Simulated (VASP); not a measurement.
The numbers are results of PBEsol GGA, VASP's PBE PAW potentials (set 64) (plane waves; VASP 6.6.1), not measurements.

Input for VASP

### KPOINTS
```
K-points
0
G
  4 6 6
```

**KPOINTS_OPT**
```
k-points along high-symmetry lines
15
Line-mode
Reciprocal
  0.000000   0.000000   0.000000 ! GAMMA
  0.500000   0.500000   0.000000 ! S

  0.000000   0.000000   0.000000 ! GAMMA
  0.000000   0.000000   0.500000 ! Z

  0.000000   0.000000   0.000000 ! GAMMA
  0.500000   0.000000   0.000000 ! X

  0.000000   0.000000   0.000000 ! GAMMA
  0.000000   0.500000   0.000000 ! Y

  0.000000   0.000000   0.000000 ! GAMMA
  0.500000   0.000000   0.500000 ! U

  0.000000   0.000000   0.000000 ! GAMMA
  0.000000   0.500000   0.500000 ! T

  0.500000   0.500000   0.000000 ! S
  0.500000   0.500000   0.500000 ! R

  0.000000   0.000000   0.500000 ! Z
  0.500000   0.500000   0.500000 ! R
```

**POSCAR**
```
GaP
1
    5.3643637791     0.0000000000     0.0000000000
    0.0000000000     3.8470111874     0.0000000000
    0.0000000000     0.0000000000     3.8630567493
Ga P
2 2
Direct
  0.0003143772   0.0000000000   0.0000000000
  0.5003143772   0.5000000000   0.5000000000
  0.2496856228   0.0000000000   0.5000000000
  0.7496856228   0.5000000000   0.0000000000
```

INCAR:
```
# general
SYSTEM  = GaP
PREC    = Accurate
ENCUT   = 400
LREAL   = .FALSE.
LASPH   = .TRUE.

# electronic loop
EDIFF   = 1E-6
NELM    = 100
ALGO    = Normal
LMAXMIX = 4

# smearing
ISMEAR  = 0
SIGMA   = 0.05

# functional
GGA     = PS

# ions
ISIF    = 2

# output
LWAVE   = .TRUE.
LCHARG  = .FALSE.
LORBIT  = 11
```

POTCAR, in this order: Ga_d P (PBE.64 set). Program: vasp_std.

Output

**OSZICAR**
```
       N       E                     dE             d eps       ncg     rms          rms(c)
DAV:   1     0.207827250691E+03    0.20783E+03   -0.15813E+04  2158   0.208E+03
DAV:   2     0.178740086531E+01   -0.20604E+03   -0.20163E+03  2286   0.416E+02
DAV:   3    -0.197649230846E+02   -0.21552E+02   -0.21218E+02  2520   0.117E+02
DAV:   4    -0.204011592643E+02   -0.63624E+00   -0.63551E+00  2800   0.213E+01
DAV:   5    -0.204117565492E+02   -0.10597E-01   -0.10595E-01  2680   0.249E+00    0.594E+00
DAV:   6    -0.199094491256E+02    0.50231E+00   -0.10161E+00  3006   0.167E+01    0.360E+00
DAV:   7    -0.198332100548E+02    0.76239E-01   -0.39398E-01  2488   0.396E+00    0.139E+00
DAV:   8    -0.198291968699E+02    0.40132E-02   -0.68787E-02  2540   0.382E+00    0.252E-01
DAV:   9    -0.198288477188E+02    0.34915E-03   -0.87078E-03  2646   0.185E+00    0.672E-02
DAV:  10    -0.198288973755E+02   -0.49657E-04   -0.95578E-04  2642   0.322E-01    0.361E-02
DAV:  11    -0.198289596852E+02   -0.62310E-04   -0.21376E-04  2746   0.136E-01    0.244E-02
DAV:  12    -0.198289564546E+02    0.32306E-05   -0.29122E-05  2490   0.457E-02    0.202E-02
DAV:  13    -0.198289565663E+02   -0.11171E-06   -0.53518E-07  1684   0.590E-03
   1 F= -.19828957E+02 E0= -.19828957E+02  d E =-.281157E-16
       N       E                     dE             ncg
       N       E                     dE             ncg
       N       E                     dE             ncg
```

**OUTCAR**
```
------------------------ aborting loop because EDIFF is reached ----------------------------------------
  FORCE on cell =-STRESS in cart. coord.  units (eV):
  Direction    XX          YY          ZZ          XY          YZ          ZX
  --------------------------------------------------------------------------------------
  Total        0.5201503      0.1527497     -0.1237332      0.0000000      0.0000000      0.0000000
  in kB       10.4536193      3.0698569     -2.4867035      0.0000000      0.0000000      0.0000000
  external PRESSURE =       3.6789242 kB  Pullay stress =       0.0000000 kB
  volume of cell :       79.72
      direct lattice vectors                 reciprocal lattice vectors
     5.364363779  0.000000000  0.000000000     0.186415396  0.000000000  0.000000000
     0.000000000  3.847011187  0.000000000     0.000000000  0.259942057  0.000000000
     0.000000000  0.000000000  3.863056749     0.000000000  0.000000000  0.258862363
  FREE ENERGIE OF THE ION-ELECTRON SYSTEM (eV)
  ---------------------------------------------------
  free  energy   TOTEN  =       -19.8289565663 eV

  energy  without entropy=      -19.8289565663  energy(sigma->0) =      -19.82895657

 total charge

# of ion       s       p       d       tot
------------------------------------------
    1        0.865   0.870  10.015  11.751
    2        0.865   0.870  10.015  11.751
    3        1.017   1.518   0.000   2.535
    4        1.017   1.518   0.000   2.535
--------------------------------------------------
tot          3.764   4.776  20.030  28.571
```
(Selected blocks of OUTCAR.)

The compound is GaP in the zinc blende structure. This bulk cell, without vacuum, stands for a (110) film at a nominal in-plane strain of -1 % along the first axis and 0 % along the second. The strain is only nominal: the cell's edges don't match those of an ideal cubic crystal strained by these amounts, and some stress is left along the third axis, the film's normal.
